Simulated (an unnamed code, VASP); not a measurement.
# Cross-check of GeF2 between VASP and the unnamed code, part 3 of 3

Wanted: the spread between two codes on one cell, functional and k mesh. The cell is taken from a series of runs on this material, whose earlier steps may have relaxed, scaled, displaced or heated it; both programs get it as it stands.

VASP 6.6.1 and the unnamed code.

So far: VASP: zone-centre phonons, PBE, pair 1; the unnamed code: zone-centre phonons, PBE, pair 1; Differences; VASP: zone-centre phonons, PBE, pair 2; the unnamed code: zone-centre phonons, PBE, pair 2; Comparison.

### 8. VASP: zone-centre phonons, PBE, pair 3

Level of this step: PBE; plane waves and PAW (Ge_d, F) (VASP).

Second derivatives magnify differences that forces hide, and they need a tight electronic threshold.

File INCAR:

```
SYSTEM = GeF2
PREC = Accurate
ENCUT = 600
EDIFF = 1E-08
NELM = 120
ISMEAR = 0
SIGMA = 0.01
LREAL = .FALSE.
ALGO = Normal
GGA = PE
NBANDS = 20
LORBIT = 11
LWAVE = .FALSE.
LCHARG = .FALSE.
ISIF = 2
IBRION = 8
LASPH = .TRUE.
GGA_COMPAT = .FALSE.
EFERMI = MIDGAP
NELMDL = -8
KPAR = 2
```

File POSCAR:

```
GeF2
1.0
    3.5931813012      0.0000000000      0.0000000000
   -1.7965906506      3.1429041501      0.0000000000
    0.0000000000      0.0000000000     27.6000000000
Ge F
1 2
Direct
    0.0000000000      0.0000000000      0.3623188406
    0.3332033600      0.6664067201      0.3972368570
    0.6667966400      0.3335932799      0.3274008242
```

File KPOINTS:

```
Automatic mesh
0
Gamma
9 9 1
0 0 0
```

PAW data sets: Ge_d and F (PBE family, release 64).

On the command line:

```bash
> mpirun -np 2 vasp_std
```

Numbers of over 12 decimals in the logs are rounded to 6 here.

Output:

```text
[... set-up lines as in an earlier step ...]
 entering main loop
       N       E                     dE             d eps       ncg     rms          rms(c)
DAV:   1     0.280176081740E+03    0.28018E+03   -0.12856E+04  1096   0.143E+03
DAV:   2     0.309248621316E+02   -0.24925E+03   -0.24060E+03  1412   0.313E+02
DAV:   3    -0.142393564593E+02   -0.45164E+02   -0.44577E+02  1352   0.154E+02
DAV:   4    -0.155088422419E+02   -0.12695E+01   -0.12660E+01  1300   0.335E+01
[...]
DAV:  25    -0.137273395528E+02   -0.69466E-07   -0.24260E-10  1008   0.209E-04    0.904E-06
DAV:  26    -0.137273395928E+02   -0.40063E-07   -0.18532E-10   996   0.100E-04    0.532E-06
DAV:  27    -0.137273396019E+02   -0.90458E-08    0.16628E-10   876   0.478E-05
   1 F= -.13727340E+02 E0= -.13727340E+02  d E =0.000000E+00
 Linear response reoptimize wavefunctions to high precision
DAV:   1    -0.137273396043E+02   -0.24320E-08    0.16660E-10   860   0.256E-05
DAV:   2    -0.137273396043E+02   -0.90949E-11    0.17339E-10   672   0.131E-05
 Linear response DOF=           6
 Linear response progress:
[...]
RMM:  13    -0.532701311639E+00    0.15240E-07   -0.12180E-09  2050   0.556E-05    0.281E-06
RMM:  14    -0.532701344814E+00   -0.33175E-07    0.17154E-09  2008   0.303E-05    0.156E-06
RMM:  15    -0.532701348782E+00   -0.39687E-08    0.30814E-09  1904   0.134E-05    0.119E-06
 first order change of Fermi-energy   0.34176E-01
 force on displaced ion       2 direction 2 :   0.000  -0.924   0.044
 Linear response progress:
  Degree of freedom:   6/  6
       N       E                     dE             d eps       ncg     rms          rms(c)
RMM:   1    -0.566296545197E+00   -0.56630E+00    0.58743E-01  2090   0.430E+00
RMM:   2    -0.560453863424E+00    0.58427E-02   -0.10717E-02  1877   0.723E-01    0.806E-02
RMM:   3    -0.561423528211E+00   -0.96966E-03   -0.51569E-04  1817   0.144E-01    0.494E-02
RMM:   4    -0.562103203947E+00   -0.67968E-03   -0.17624E-04  1936   0.849E-02    0.196E-02
[...]
RMM:  16    -0.562334171160E+00   -0.35287E-07   -0.13263E-07  1994   0.923E-05    0.970E-06
RMM:  17    -0.562334144575E+00    0.26586E-07   -0.40093E-08  2108   0.974E-05    0.328E-06
RMM:  18    -0.562334137907E+00    0.66677E-08   -0.71591E-08  1991   0.595E-05    0.293E-06
 first order change of Fermi-energy  -0.20268E+01
 force on displaced ion       2 direction 3 :   0.000   0.053  -3.958
 Linear response finished
```

From OUTCAR (step 8):

```text
  Total       -0.1427447     -0.2975184     -0.0897571      0.0000000     -0.0036232      0.0000000
  in kB       -0.7337552     -1.5293434     -0.4613814      0.0000000     -0.0186247      0.0000000
  external PRESSURE =      -0.9081600 kB  Pullay stress =       0.0000000 kB

 POSITION                                       TOTAL-FORCE (eV/Angst)
 -----------------------------------------------------------------------------------
      0.00000      0.00000     10.00000         0.000000      0.000000      0.000000
     -0.00000      2.09445     10.96374        -0.000000     -0.001983      0.007376
      1.79659      1.04845      9.03626         0.000000      0.001983     -0.007376
 -----------------------------------------------------------------------------------
    total drift:                                0.000000     -0.000003      0.000294

[... 1 part as in an earlier step ...]

[... 1 further part left out ...]
```

### 9. The unnamed code: zone-centre phonons, PBE, pair 3

The same cell, functional and mesh now go to the unnamed code, which takes its cutoff from its data sets.

The cell is taken from a series of runs on this material, whose earlier steps may have relaxed, scaled, displaced or heated it; both programs get it as it stands.

File input.yaml:

```yaml
crystal:
  lattice:
    - [3.5931813012, 0.0, 0.0]
    - [-1.7965906506, 3.1429041501, 0.0]
    - [0.0, 0.0, 27.6]
  atoms:
    - { symbol: Ge, position: [0.0, 0.0, 0.3623188406] }
    - { symbol: F, position: [0.33320336, 0.6664067201, 0.397236857] }
    - { symbol: F, position: [0.66679664, 0.3335932799, 0.3274008242] }
  periodic: [true, true, false]
kpoints:
  mp_grid: { grid: [9, 9, 1] }
hamiltonian:
  xc: pbe
  pseudopotentials: { kind: paw, paw: { folder: soft_1 } }
scf:
  occupations: { method: fixed }
output:
  eigenvalues: true
phonons:
  method: dfpt
```

On the command line:

```bash
> dft run input.yaml --threads 4 --pin off --max-ram 16384MiB --backend cpu --events-out ev --progress --plain --runs-dir out
```

Output:

```text
[...]
Crystal: 3 atoms, lattice volume = 311.687 Å³
Basis set: ecut = 420 eV, 6001 PW (Γ), exchange–correlation on 50×50×384 points (8 copies of the dense FFT grid, shifted against one another)
Bands: 18, of which v1, the nominal top of the filled ones, is band 14 counted from 1 (13 counted from 0)
Symmetry: 4 space group operations
[...]
k-point 24: bands = [... 10 lower, -10.2390, -9.7017, -9.4388, -7.2293, -2.4928, -1.8232, -0.1514, 1.7992]
  ° read free of the cell's end (the report's vacuum.weakly_bound_levels)
[...]
ASR residual: 5.034e-5 → 0.000e0 eV/Å²; symmetrization residual: 3.893e-6 eV/Å²
[...]
ASR residual per site (eV/Å²): 2.38e-5 5.03e-5 5.00e-5
  Γ frequencies (cm⁻¹): -169.61 -168.45 0.00 0.00 0.00 211.26 215.17 252.97 279.14
[...]
[key lines of the parts left out:]
SCF converged after 11 iterations
Free energy (F): -5911.723920 eV
Fermi energy:    -6.871691 eV
```

Run time: 42 s. Hardware: 4 threads of Arm Neoverse V1, shared host; peak memory 0.94 GiB.

### 10. Differences

The two programs side by side:

| quantity | unnamed code | VASP | difference |
| --- | --- | --- | --- |
| optical mode 1 (imaginary, printed as negative) (cm⁻¹) | -169.6 | -165.3 | -4.3 |
| optical mode 2 (imaginary, printed as negative) (cm⁻¹) | -168.4 | -162.5 | -6.0 |
| optical mode 3 (cm⁻¹) | 211.3 | 210.8 | +0.20 % |
| optical mode 4 (cm⁻¹) | 215.2 | 215.2 | +0.01 % |
| optical mode 5 (cm⁻¹) | 253.0 | 252.5 | +0.19 % |
| optical mode 6 (cm⁻¹) | 279.1 | 274.8 | +1.59 % |

Modes are paired by rising frequency, not by their patterns, so a pair may set unlike modes beside each other; they are those without the splitting of longitudinal modes. Where the cell holds vacuum, a pressure given here is an average over it and none of the material.

### 11. Summary of results

| Item | Value |
| --- | --- |
| r.m.s. difference of the optical zone-centre modes, each program's sorted by frequency (zone-centre phonons, PBE, pair 1) | 4.1 cm⁻¹ |
| difference in optical mode 6 (zone-centre phonons, PBE, pair 1) | +1.4 % |
| r.m.s. difference of the optical zone-centre modes, each program's sorted by frequency (zone-centre phonons, PBE, pair 2) | 3.5 cm⁻¹ |
| difference in optical mode 6 (zone-centre phonons, PBE, pair 2) | +1.6 % |
| r.m.s. difference of the optical zone-centre modes, each program's sorted by frequency (zone-centre phonons, PBE, pair 3) | 3.5 cm⁻¹ |
| difference in optical mode 6 (zone-centre phonons, PBE, pair 3) | +1.6 % |

What this shows: The r.m.s. difference of the optical zone-centre modes, each program's sorted by frequency is 4.1 cm⁻¹ (zone-centre phonons, PBE, pair 1). Among the rows given in per cent, the largest difference of the zone-centre phonons, PBE, pair 1 pair is in optical mode 6, +1.4 %. Among the rows given in per cent, the largest difference of the zone-centre phonons, PBE, pair 2 pair is in optical mode 6, +1.6 %. Among the rows given in per cent, the largest difference of the zone-centre phonons, PBE, pair 3 pair is in optical mode 6, +1.6 %. 1 further pair of this series is not shown here. How closely two codes agree says nothing of how well the functional describes the real material.

[Lines on the potential files, build, host, timing and source positions are cut from VASP's logs without a mark.]

[Logs are printed without paths, hosts, clocks, repeated set-up lines and the standing remarks that a program may print on its own settings, such as how far it seeks lower states.]

[Hosts, paths, dates, database ids (printed as entryN), source tags and the programs' standing remarks are cut or masked in the printed files.]

[VASP runs that did not converge can be left out without a line of their own.]
